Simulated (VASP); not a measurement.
# Ba3N2 (P-62m) in VASP: a series of runs, part 2 of 2

VASP 6.6.1. The steps go on from the part before.

**3. Single point, PBE, collinear spin, ferromagnetic start (atoms taken out)**

INCAR reads:

```
ALGO     = Normal         # electronic algorithm
EDIFF    = 1E-7           # SCF threshold, eV
ENCUT    = 520            # plane-wave cutoff, eV
GGA      = PE             # functional
ISIF     = 2              # what is computed and relaxed
ISMEAR   = 0              # smearing method
ISPIN    = 2              # spin polarisation
LASPH    = T              # aspherical terms in the spheres
LCHARG   = F              # write CHGCAR
LORBIT   = 11             # projections on sites
LREAL    = F              # projectors in reciprocal space
LWAVE    = F              # write WAVECAR
MAGMOM   = 0 0 0 1 1      # initial moments
NBANDS   = 32             # bands
NELM     = 150            # most SCF steps
PREC     = Accurate       # precision mode
SIGMA    = 0.1            # smearing width, eV
```

KPOINTS reads:

```
k-points
0
Gamma
  3 3 4
```

POSCAR reads:

```
Ba3N2
1.0
    6.9722947880     -0.0000000030      0.0000000000
   -3.4861473914      6.0381844106      0.0000000000
    0.0000000000      0.0000000000      3.5776679728
Ba N
3 2
Direct
    0.6005134901      0.0000000000      0.0000000000
    0.3994865099      0.3994865099      0.0000000000
    0.0000000000      0.6005134901      0.0000000000
    0.6666666667      0.3333333333      0.5000000000
    0.3333333333      0.6666666667      0.5000000000
```

Potentials or basis: VASP PAW PBE potentials, release 64 (Ba_sv, N).

Started as:

```console
$ cat potpaw_PBE.64/Ba_sv/POTCAR potpaw_PBE.64/N/POTCAR > POTCAR
$ mpirun -np 1 vasp_std > vasp.out
```

OUTCAR:

```text
EDIFF = 1E-7
   ENCUT = 520
   GGA = PE
   ISIF = 2
   ISMEAR = 0
   ISPIN = 2
   LASPH = T
   LORBIT = 11
   LREAL = F
   NELM = 150
   PREC = Accurate

 ion  position               nearest neighbor table
   1  0.601  0.000  0.000-   4 2.78   4 2.78   5 2.78   5 2.78   2 3.69   3 3.69   2 3.69   3 3.69

   2  0.399  0.399  0.000-   4 2.78   4 2.78   5 2.78   5 2.78   3 3.69   3 3.69   1 3.69   1 3.69

   3  0.000  0.601  0.000-   5 2.78   5 2.78   4 2.78   4 2.78   2 3.69   2 3.69   1 3.69   1 3.69

   4  0.667  0.333  0.500-   1 2.78   1 2.78   3 2.78   3 2.78   2 2.78   2 2.78
   5  0.333  0.667  0.500-   3 2.78   3 2.78   1 2.78   1 2.78   2 2.78   2 2.78

  LATTYP: Found a hexagonal cell.
 ALAT       =     6.9722947880
 C/A-ratio  =     0.5131263209

  Lattice vectors:

 A1 = (   6.9722947880,  -0.0000000030,   0.0000000000)
 A2 = (  -3.4861473914,   6.0381844106,   0.0000000000)
 A3 = (   0.0000000000,   0.0000000000,   3.5776679728)

Analysis of symmetry for initial positions (statically):
=====================================================================
 Subroutine PRICEL returns:
 Original cell was already a primitive cell.

 Routine SETGRP: Setting up the symmetry group for a
 hexagonal supercell.

 Subroutine GETGRP returns: Found 12 space group operations
 (whereof 12 operations were pure point group operations)
 out of a pool of 24 trial point group operations.

The static configuration has the point symmetry D_3h.

Analysis of symmetry for dynamics (positions and initial velocities):
=====================================================================
 Subroutine PRICEL returns:
 Original cell was already a primitive cell.

 Routine SETGRP: Setting up the symmetry group for a
 hexagonal supercell.

 Subroutine GETGRP returns: Found 12 space group operations
 (whereof 12 operations were pure point group operations)
 out of a pool of 24 trial point group operations.

The dynamic configuration has the point symmetry D_3h.

Analysis of structural, dynamic, and magnetic symmetry:
=====================================================================
 Subroutine PRICEL returns:
 Original cell was already a primitive cell.

 Routine SETGRP: Setting up the symmetry group for a
 hexagonal supercell.

 Subroutine GETGRP returns: Found 12 space group operations
 (whereof 12 operations were pure point group operations)
 out of a pool of 24 trial point group operations.

The overall configuration has the point symmetry D_3h.

 Subroutine INISYM returns: Found 12 space group operations
 (whereof 12 operations are pure point group operations),
 and found     1 'primitive' translations

----------------------------------------------------------------------------------------

                                     Primitive cell

  volume of cell :     150.6198

  direct lattice vectors                    reciprocal lattice vectors
     6.972294788 -0.000000003  0.000000000     0.143424802  0.082806348  0.000000000
    -3.486147391  6.038184411  0.000000000     0.000000000  0.165612696  0.000000000
     0.000000000  0.000000000  3.577667973     0.000000000  0.000000000  0.279511684

  length of vectors
[... 73 lines left out ...]
   LREAL  =      F    real-space projection
   EDIFFG = 0.1E-05   stopping-criterion for IOM
   NSW    =      0    number of steps for IOM
   IBRION =     -1    ionic relax: 0-MD 1-quasi-New 2-CG
   NFREE  =      0    steps in history (QN), initial steepest desc. (CG)
   ISIF   =      2    stress and relaxation
   ISYM   =      2    0-nonsym 1-usesym 2-fastsym
   POTIM  = 0.5000    time-step for ionic-motion
   TEBEG  =    0.0;   TEEND  =   0.0 temperature during run
   PSTRESS=    0.0 pullay stress
   NELECT =      40.0000    total number of electrons
   NUPDOWN=      -1.0000    fix difference up-down
   EMIN   =  10.00;   EMAX   =-10.00  energy-range for DOS
   EFERMI =   0.00;   METHOD = LEGACY
   ISMEAR =     0;   SIGMA  =   0.10  broadening in eV -4-tet -1-fermi 0-gaus
   EFERMI_NEDOS =   21; number of points for ismear=-14 and -15
   IALGO  =     38    algorithm
   IMIX   =      4    mixing-type and parameters
     AMIX     =   0.40;   BMIX     =  1.00
     AMIX_MAG =   1.60;   BMIX_MAG =  1.00
  volume/ion in A,a.u.               =      30.12       203.29
  Fermi-wavevector in a.u.,A,eV,Ry     =   1.052287  1.988534 15.065833  1.107307
  Thomas-Fermi vector in A             =   2.187363
   LORBIT       =     11    0 simple, 1 ext, 2 COOP (PROOUT), +10 PAW based schemes
   GGA     = PE    functional components
   LHFCALC =     F    Hartree Fock is set to
   AEXX    =    0.0000 exact exchange contribution
   IVDW    =     0    specifies the selected vdW correction
   LEPSILON=     F    determine dielectric tensor
   LRPA    =     F    only Hartree local field effects (RPA)
 spin polarized calculation
 Gauss-broadening in eV      SIGMA  =   0.10
  energy-cutoff  :      520.00
  volume of cell :      150.62
 maximum number of plane-waves:      4077
 NGX is ok and might be reduce to    54
   NGX = 25   NGY = 25   NGZ = 13

 number of electron      39.9999999 magnetization       0.0035476

 number of electron      39.9999999 magnetization      -0.0003173

 Free energy of the ion-electron system (eV)
  ---------------------------------------------------
  ext. energy  EPLUGINS =         0.00000000
  ---------------------------------------------------
  free energy    TOTEN  =       -23.02558875 eV

  energy without entropy =      -23.00027437  energy(sigma->0) =      -23.01293156

 E-fermi :   2.1817     XC(G=0):  -8.5412

 val. band max:        2.1570242660   @ k =   0.3333  -0.0000   0.0000
 cond. band min:       2.1863965458   @ k =   0.3333  -0.0000   0.0000
 fundamental gap:      0.0293722798
 Fermi energy:         2.1817253553

 spin component 1

 k-point     1 :       0.0000    0.0000    0.0000
  band No.  band energies     occupation
      1     -25.2010      1.00000
      2     -24.9866      1.00000
      3     -24.9866      1.00000
      4     -12.1690      1.00000
      5     -10.9200      1.00000
      6     -10.9200      1.00000
[... 304 lines left out ...]
     31       8.5957      0.00000
     32       8.5957      0.00000
 Fermi energy:         2.1817253553

 spin component 2

 k-point     1 :       0.0000    0.0000    0.0000
  band No.  band energies     occupation
      1     -25.2010      1.00000
      2     -24.9866      1.00000
      3     -24.9866      1.00000
      4     -12.1691      1.00000
      5     -10.9200      1.00000
      6     -10.9200      1.00000
[... 304 lines left out ...]
     31       8.5957      0.00000
     32       8.5957      0.00000

------------------------ aborting loop because EDIFF is reached ----------------------------------------

  FORCE on cell =-STRESS in cart. coord.  units (eV):
  Direction    XX          YY          ZZ          XY          YZ          ZX
  --------------------------------------------------------------------------------------
  -------------------------------------------------------------------------------------
  Total        1.5039161      1.5039161      1.6766976      0.0000000     -0.0000000      0.0000000
  in kB       15.9974973     15.9974973     17.8354135      0.0000000     -0.0000000      0.0000000
  external PRESSURE =      16.6101360 kB  Pullay stress =       0.0000000 kB

 VOLUME and BASIS-vectors are now :
 -----------------------------------------------------------------------------
  energy-cutoff  :      520.00
  volume of cell :      150.62
      direct lattice vectors                 reciprocal lattice vectors
     6.972294788 -0.000000003  0.000000000     0.143424802  0.082806348  0.000000000
    -3.486147391  6.038184411  0.000000000     0.000000000  0.165612696  0.000000000
     0.000000000  0.000000000  3.577667973     0.000000000  0.000000000  0.279511684

 POSITION                                       TOTAL-FORCE (eV/Angst)
 -----------------------------------------------------------------------------------
      4.18696     -0.00000      0.00000         0.135018     -0.000000      0.000000
      1.39267      2.41217      0.00000        -0.067509     -0.116929      0.000000
     -2.09348      3.62601      0.00000        -0.067509      0.116929      0.000000
      3.48615      2.01273      1.78883         0.000000      0.000000      0.000000
      0.00000      4.02546      1.78883         0.000000      0.000000      0.000000
 -----------------------------------------------------------------------------------
    total drift:                                0.000000      0.000000     -0.000000

  FREE ENERGIE OF THE ION-ELECTRON SYSTEM (eV)
  ---------------------------------------------------
  free  energy   TOTEN  =       -23.0255887535 eV

  energy  without entropy=      -23.0002743672  energy(sigma->0) =      -23.01293156

 total charge

# of ion       s       p       d       tot
------------------------------------------
    1        2.030   5.573   0.434   8.038
    2        2.030   5.573   0.434   8.038
    3        2.030   5.573   0.434   8.038
    4        1.273   2.260   0.000   3.533
    5        1.273   2.260   0.000   3.533
--------------------------------------------------
tot          8.637  21.239   1.303  31.179

 magnetization (x)

# of ion       s       p       d       tot
------------------------------------------
    1        0.000  -0.000   0.000   0.000
    2        0.000  -0.000   0.000   0.000
    3        0.000  -0.000   0.000   0.000
    4       -0.000  -0.000   0.000  -0.000
    5       -0.000  -0.000   0.000  -0.000
--------------------------------------------------
tot          0.000  -0.000   0.000  -0.000
```

Run time: 2.9 min. Hardware: 1 thread of Intel Xeon Platinum 8488C (Sapphire Rapids), shared host; peak memory 0.35 GiB.

What came out:

```
Free energy                                           : -23.0256 eV
Pressure                                              : 1.7 GPa
Largest force                                         : 0.135 eV/Å
Band gap on the k mesh                                : zero (filled and empty bands overlap)
Net moment                                            : 0.00 μB per cell
Valence electrons inside the program's atomic spheres : Ba 8.04; N 3.53
```

Forces on the atoms (eV/Å):
```
Ba   0.135  0.000  0.000
Ba  -0.068 -0.117  0.000
Ba  -0.068  0.117  0.000
N    0.000  0.000  0.000
N    0.000  0.000  0.000
```

Caveat: the k points lie up to 0.44 Å⁻¹ apart; the cell differs from its parent crystal (atoms taken out); spin-orbit coupling is left out, which moves the levels of the heavy elements.
